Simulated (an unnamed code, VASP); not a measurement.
Al2Si in VASP and in the unnamed code

File INCAR:

```
PREC = Accurate ; ENCUT = 600
EDIFF = 1E-6 ; ISMEAR = 0
SIGMA = 0.1 ; LREAL = False
LASPH = True ; NELM = 80
ALGO = Normal ; ISIF = 3
LWAVE = False ; LCHARG = False
GGA = PE ; IBRION = 2
NSW = 90 ; EDIFFG = -0.04
```

File KPOINTS:

```
regular mesh
0
Gamma
  6 6 4
```

POSCAR

```
Al2Si
1.0
    2.7633999100      0.0000000000      0.0000000000
    0.0000000000      2.7633999100      0.0000000000
    0.0000000000      0.0000000000      5.7015876700
Al Si
2 1
Direct
    0.5000000000      0.5000000000      0.2949999900
    0.5000000000      0.5000000000      0.7050000100
    0.0000000000      0.0000000000      0.0000000000
```

Input for the unnamed code:

```yaml
crystal:
  lattice:
    - [2.76339991, 0.0, 0.0]
    - [0.0, 2.76339991, 0.0]
    - [0.0, 0.0, 5.70158767]
  atoms:
    - { symbol: Al, position: [0.5, 0.5, 0.29499999] }
    - { symbol: Al, position: [0.5, 0.5, 0.70500001] }
    - { symbol: Si, position: [0.0, 0.0, 0.0] }
basis:
  ecutwfc: 420
kpoints:
  mp_grid: { grid: [6, 6, 4] }
hamiltonian:
  xc: pbe
scf:
  occupations: { method: gaussian, width: 0.1 }
  lower_state_search: "off"
output:
  forces: true
  stress: true
  eigenvalues: true
relax:
  adjacent_minimum: "off"
  f_tol: 0.04
  max_steps: 70
  cell: { stress_tol: 0.4 }
```

Change from the starting cell: species swapped into the Ga2Cu type (P4/mmm, No. 123).

Alike in both runs: task relaxation of cell and atoms; functional PBE; k mesh 6 × 6 × 4; occupations gaussian, width 0.1 eV; no spin polarisation.

```csv
,VASP,unnamed code
version,VASP 6.6.1,unnamed code
potentials or method,"VASP PAW PBE potentials, release 64 (Al, Si)","scalar-relativistic, plane waves, PAW"
plane-wave cutoff (eV),600,420
valence electrons in the cell,10,10
```

The unnamed code gave:

* gap on the k mesh at the Fermi level, each at its own relaxed structure (eV): none
* relaxed volume (Å³/atom): 17.30
* relaxed cell length with the largest relative difference (Å): 6.250
* energy change over the relaxation (meV/atom): -151

Problem. Which values does VASP return?

Solution. gap on the k mesh at the Fermi level, each at its own relaxed structure (eV): none; relaxed volume (Å³/atom): 17.28; relaxed cell length with the largest relative difference (Å): 6.230; energy change over the relaxation (meV/atom): -150.

A gap of «none» marks a metal or a gap that the smearing closes.

Caveats: the k mesh is coarse (spacing up to 0.38 Å⁻¹), so the values aren't converged; the volume moved by over 15 % (VASP).

How long it took:

- unnamed code: 9.8 s of wall time on 1 thread of an Arm Neoverse V2, started by `dft run input.yaml --threads 1 --pin off --max-ram 2048MiB --backend cpu --events-out ev --progress --plain --runs-dir out`.

Each time is that of a single run on a shared host, so it is rough. The unnamed code's time covers its whole relaxation, of 10 steps. The unnamed code was a development build. These times show the scale of the cost.
